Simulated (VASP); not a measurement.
All values below come from PBE GGA, VASP's PBE PAW potentials (set 64) (plane waves; VASP).

VASP ran on this input.

INCAR:
```
NSW = 30   ! most ionic steps
LASPH = .True.
LCHARG = .False.
IBRION = 2
NELM = 100
LWAVE = .False.
PREC = Accurate
ISIF = 2   ! forces and stress, cell fixed
SYSTEM = LiF
ENCUT = 600   ! plane-wave cut-off (eV)
EDIFFG = -0.01
GGA = PE
SIGMA = 0.05
ISMEAR = 0
LREAL = .False.   ! projection in real space or not
EDIFF = 1E-7   ! SCF stop (eV)
ALGO = Normal   ! blocked Davidson
```

KPOINTS:
```
Regular mesh
0
Gamma
10 10 10
```

File POSCAR:
```
LiF
1.0
 -0.0101387156   2.0277431141   2.0277431141
  2.0277431141  -0.0101387156   2.0277431141
  2.0176043986   2.0176043986   0.0000000000
Li F
1 1
Direct
  0.0000000000   0.0000000000   0.0000000000
  0.5000000000   0.5000000000   0.5000000000
```

POTCAR, in this order: Li_sv F (PBE.64 set). Program: vasp_std.

The run wrote:

OUTCAR:
```
 ion  position               nearest neighbor table
   1  0.000  0.000  0.000-   2 2.03   2 2.03   2 2.03   2 2.03   2 2.03   2 2.03
   2  0.500  0.500  0.500-   1 2.03   1 2.03   1 2.03   1 2.03   1 2.03   1 2.03
  LATTYP: Found a body centered orthorhombic cell.
 ALAT       =     2.8533235040
 B/A-ratio  =     1.0100502512
 C/A-ratio  =     1.4213201631
 Subroutine PRICEL returns:
 Original cell was already a primitive cell.
 Subroutine GETGRP returns: Found  8 space group operations
The static configuration has the point symmetry D_2h.
The dynamic configuration has the point symmetry D_2h.
 Subroutine INISYM returns: Found  8 space group operations
 Subroutine IBZKPT returns following result:
 Found    171 irreducible k-points:

 Following reciprocal coordinates:
            Coordinates               Weight
  0.000000  0.000000  0.000000      1.000000
  0.100000 -0.000000  0.000000      4.000000
  0.200000 -0.000000  0.000000      4.000000
  0.300000  0.000000  0.000000      4.000000
  0.400000  0.000000  0.000000      4.000000
  0.500000 -0.000000  0.000000      2.000000
  0.100000  0.100000  0.000000      2.000000
  0.200000  0.100000  0.000000      4.000000
  0.300000  0.100000  0.000000      4.000000
  0.400000  0.100000  0.000000      4.000000
  0.500000  0.100000  0.000000      4.000000
 -0.400000  0.100000  0.000000      4.000000
 -0.300000  0.100000  0.000000      4.000000
 -0.200000  0.100000  0.000000      4.000000
 -0.100000  0.100000  0.000000      2.000000
  0.200000  0.200000  0.000000      2.000000
  0.300000  0.200000  0.000000      4.000000
  0.400000  0.200000  0.000000      4.000000
  0.500000  0.200000  0.000000      4.000000
 -0.400000  0.200000  0.000000      4.000000
 -0.300000  0.200000  0.000000      4.000000
 -0.200000  0.200000  0.000000      2.000000
...
```

File OSZICAR:
```
       N       E                     dE             d eps       ncg     rms          rms(c)
DAV:   1     0.364080405690E+02    0.36408E+02   -0.61432E+03  3206   0.125E+03
DAV:   2    -0.890603191840E+01   -0.45314E+02   -0.44293E+02  3366   0.222E+02
DAV:   3    -0.101382874396E+02   -0.12323E+01   -0.12301E+01  4051   0.352E+01
DAV:   4    -0.101524099088E+02   -0.14122E-01   -0.14118E-01  4169   0.358E+00
DAV:   5    -0.101524734419E+02   -0.63533E-04   -0.63533E-04  4105   0.175E-01    0.454E+00
DAV:   6    -0.963199132118E+01    0.52048E+00   -0.28442E+00  3146   0.131E+01    0.143E+00
DAV:   7    -0.963577163206E+01   -0.37803E-02   -0.19209E-02  3891   0.158E+00    0.866E-01
DAV:   8    -0.964244252979E+01   -0.66709E-02   -0.17103E-02  4304   0.176E+00    0.105E-01
DAV:   9    -0.964252488940E+01   -0.82360E-04   -0.84206E-04  3375   0.326E-01    0.435E-02
DAV:  10    -0.964260467039E+01   -0.79781E-04   -0.16401E-04  3399   0.123E-01    0.614E-03
DAV:  11    -0.964260581673E+01   -0.11463E-05   -0.20310E-06  4225   0.195E-02    0.180E-03
DAV:  12    -0.964260582097E+01   -0.42377E-08   -0.53521E-07  3384   0.868E-03
   1 F= -.96426058E+01 E0= -.96426058E+01  d E =-.964261E+01
```

**OUTCAR**
```
------------------------ aborting loop because EDIFF is reached ----------------------------------------
  FORCE on cell =-STRESS in cart. coord.  units (eV):
  Direction    XX          YY          ZZ          XY          YZ          ZX
  --------------------------------------------------------------------------------------
  Total       -0.0144682     -0.0144682     -0.0155454      0.0634516      0.0000000      0.0000000
  in kB       -1.3901652     -1.3901652     -1.4936673      6.0967026      0.0000000      0.0000000
  external PRESSURE =      -1.4246659 kB  Pullay stress =       0.0000000 kB
  volume of cell :       16.67
      direct lattice vectors                 reciprocal lattice vectors
    -0.010138716  2.027743114  2.027743114    -0.245352794  0.245352794  0.246579558
     2.027743114 -0.010138716  2.027743114     0.245352794 -0.245352794  0.246579558
     2.017604399  2.017604399  0.000000000     0.247818651  0.247818651 -0.246579558
  FREE ENERGIE OF THE ION-ELECTRON SYSTEM (eV)
  ---------------------------------------------------
  free  energy   TOTEN  =        -9.6426058210 eV

  energy  without entropy=       -9.6426058210  energy(sigma->0) =       -9.64260582

 reached required accuracy - stopping structural energy minimisation
```
(Selected blocks of OUTCAR.)

The compound is LiF in the rock salt structure. This cell was strained or had an atom moved on purpose.
